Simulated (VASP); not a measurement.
Method: PBE GGA, VASP's PBE PAW potentials (set 64) (plane waves; VASP).

A VASP calculation is set up with these files.

INCAR:
```
SYSTEM = TiN(110) slab
PREC = Normal
ENCUT = 450
EDIFF = 1E-6
NELM = 100
ALGO = Normal
LREAL = .FALSE.
LASPH = .TRUE.
ISMEAR = 1
SIGMA = 0.1
GGA = PE
LMAXMIX = 4
LWAVE = .FALSE.
LCHARG = .FALSE.
NELMIN = 4
LDIPOL = .TRUE.
IDIPOL = 3
DIPOL = 0.5 0.5 0.5
LVHAR = .TRUE.
LORBIT = 11
```

File KPOINTS:
```
Automatic mesh
0
Gamma
9 7 1
0 0 0
```

### POSCAR
```
TiN(110) slab
1
    3.0045972811     0.0000000000     0.0000000000
    0.0000000000     4.2491418732     0.0000000000
    0.0000000000     0.0000000000    27.0507296545
Ti N
8 8
Direct
  0.0000000000   0.0000000000   0.3109445188
  0.5000000000   0.5000000000   0.3583704543
  0.0000000000   0.0000000000   0.4161883724
  0.5000000000   0.5000000000   0.4714967685
  0.0000000000   0.0000000000   0.5285032315
  0.5000000000   0.5000000000   0.5838116276
  0.0000000000   0.0000000000   0.6416295457
  0.5000000000   0.5000000000   0.6890554812
  0.5000000000   0.0000000000   0.3585188429
  0.0000000000   0.5000000000   0.3058175573
  0.5000000000   0.0000000000   0.4720393024
  0.0000000000   0.5000000000   0.4170358929
  0.5000000000   0.0000000000   0.5829641071
  0.0000000000   0.5000000000   0.5279606976
  0.5000000000   0.0000000000   0.6941824427
  0.0000000000   0.5000000000   0.6414811571
```

POTCAR, in this order: Ti_sv N (PBE.64 set). Program: vasp_std. Read from the step before: WAVECAR.

The resulting files:

File OSZICAR:
```
       N       E                     dE             d eps       ncg     rms          rms(c)
DAV:   1    -0.152830081734E+03   -0.15283E+03   -0.12214E-04  4503   0.734E-02    0.268E-02
DAV:   2    -0.152830241277E+03   -0.15954E-03   -0.12457E-03  4712   0.229E-01    0.999E-02
DAV:   3    -0.152830070557E+03    0.17072E-03   -0.86430E-04  4680   0.187E-01    0.202E-02
DAV:   4    -0.152830065424E+03    0.51338E-05   -0.62175E-05  4095   0.568E-02    0.349E-03
DAV:   5    -0.152830065510E+03   -0.86542E-07   -0.34354E-06  2950   0.112E-02
   1 F= -.15283007E+03 E0= -.15282924E+03  d E =-.247242E-02
```

OUTCAR:
```
------------------------ aborting loop because EDIFF is reached ----------------------------------------
  FORCE on cell =-STRESS in cart. coord.  units (eV):
  Direction    XX          YY          ZZ          XY          YZ          ZX
  --------------------------------------------------------------------------------------
  Total        3.2895539    -11.7245972     -3.6691333      0.0000000      0.0000000      0.0000000
  in kB       15.2609335    -54.3928769    -17.0218826      0.0000000      0.0000000      0.0000000
  external PRESSURE =     -18.7179420 kB  Pullay stress =       0.0000000 kB
  volume of cell :      345.36
      direct lattice vectors                 reciprocal lattice vectors
     3.004597281  0.000000000  0.000000000     0.332823306  0.000000000  0.000000000
     0.000000000  4.249141873  0.000000000     0.000000000  0.235341636  0.000000000
     0.000000000  0.000000000 27.050729654     0.000000000  0.000000000  0.036967580
 POSITION                                       TOTAL-FORCE (eV/Angst)
 -----------------------------------------------------------------------------------
      0.00000      0.00000      8.41128         0.000000      0.000000      0.108827
      1.50230      2.12457      9.69418         0.000000      0.000000     -0.438980
      0.00000      0.00000     11.25820         0.000000      0.000000      0.088948
      1.50230      2.12457     12.75433         0.000000      0.000000      0.326777
      0.00000      0.00000     14.29640         0.000000      0.000000     -0.326777
      1.50230      2.12457     15.79253         0.000000      0.000000     -0.088948
      0.00000      0.00000     17.35655         0.000000      0.000000      0.438980
      1.50230      2.12457     18.63945         0.000000      0.000000     -0.108827
      1.50230      0.00000      9.69820         0.000000      0.000000      0.363722
      0.00000      2.12457      8.27259         0.000000      0.000000      0.125275
      1.50230      0.00000     12.76901         0.000000      0.000000      0.039892
      0.00000      2.12457     11.28113         0.000000      0.000000     -0.115037
      1.50230      0.00000     15.76960         0.000000      0.000000      0.115037
      0.00000      2.12457     14.28172         0.000000      0.000000     -0.039892
      1.50230      0.00000     18.77814         0.000000      0.000000     -0.125275
      0.00000      2.12457     17.35253         0.000000      0.000000     -0.363722
 -----------------------------------------------------------------------------------
    total drift:                                0.000000      0.000000      0.000000
  FREE ENERGIE OF THE ION-ELECTRON SYSTEM (eV)
  ---------------------------------------------------
  free  energy   TOTEN  =      -152.8300655102 eV

  energy  without entropy=     -152.8275930884  energy(sigma->0) =     -152.82924137

 total charge

# of ion       s       p       d       tot
------------------------------------------
    1        2.187   6.178   2.039  10.404
    2        2.189   6.233   1.950  10.372
    3        2.176   6.213   1.978  10.367
    4        2.183   6.227   1.948  10.357
    5        2.183   6.227   1.948  10.357
    6        2.176   6.213   1.978  10.367
    7        2.189   6.233   1.950  10.372
    8        2.187   6.178   2.039  10.404
    9        1.260   2.500   0.000   3.760
   10        1.269   2.376   0.000   3.646
   11        1.251   2.483   0.000   3.734
   12        1.252   2.482   0.000   3.734
   13        1.252   2.482   0.000   3.734
   14        1.251   2.483   0.000   3.734
   15        1.269   2.376   0.000   3.646
   16        1.260   2.500   0.000   3.760
--------------------------------------------------
tot         27.534  69.384  15.829 112.747
```
(Selected blocks of OUTCAR.)

### OUTCAR
```
 val. band max:        3.2050832358   @ k =   0.1111   0.2857   0.0000

 cond. band min:       3.2352028225   @ k =   0.1111   0.4286   0.0000


 Fermi energy:         3.2205868221

 k-point     1 :       0.0000    0.0000    0.0000
  band No.  band energies     occupation
      1     -54.6638      2.00000
      2     -54.6038      2.00000
      3     -54.4650      2.00000
      4     -54.4624      2.00000
      5     -54.3910      2.00000
      6     -54.3905      2.00000
      7     -54.2567      2.00000
      8     -54.2567      2.00000
      9     -31.1034      2.00000
     10     -31.0390      2.00000
     11     -31.0180      2.00000
     12     -30.9735      2.00000
     13     -30.8865      2.00000
     14     -30.8769      2.00000
     15     -30.8412      2.00000
     16     -30.8308      2.00000
     17     -30.8032      2.00000
     18     -30.7460      2.00000
     19     -30.7357      2.00000
     20     -30.7263      2.00000
     21     -30.6806      2.00000
     22     -30.6437      2.00000
     23     -30.6041      2.00000
     24     -30.6027      2.00000
     25     -30.5763      2.00000
     26     -30.5429      2.00000
     27     -30.5144      2.00000
     28     -30.5124      2.00000
     29     -30.3851      2.00000
     30     -30.3850      2.00000
     31     -30.3794      2.00000
     32     -30.3794      2.00000
     33     -13.6047      2.00000
     34     -13.1842      2.00000
     35     -12.6433      2.00000
     36     -12.2785      2.00000
     37     -12.0023      2.00000
     38     -11.9430      2.00000
     39     -10.8692      2.00000
     40     -10.8438      2.00000
     41      -3.5197      2.00000
     42      -3.1151      2.00000
     43      -2.8657      2.00000
     44      -2.5050      2.00000
     45      -2.4050      2.00000
     46      -2.1660      2.00000
     47      -1.9628      2.00000
     48      -1.8922      2.00000
     49      -1.8071      2.00000
     50      -1.6158      2.00000
     51      -1.5815      2.00000
...
```

The run did not end as a converged relaxation.  At this cut-off the stress carries a Pulay error, which pulls relaxed volumes low.

The cell is a thin slab with vacuum, built from TiN (rock salt): (110) face.
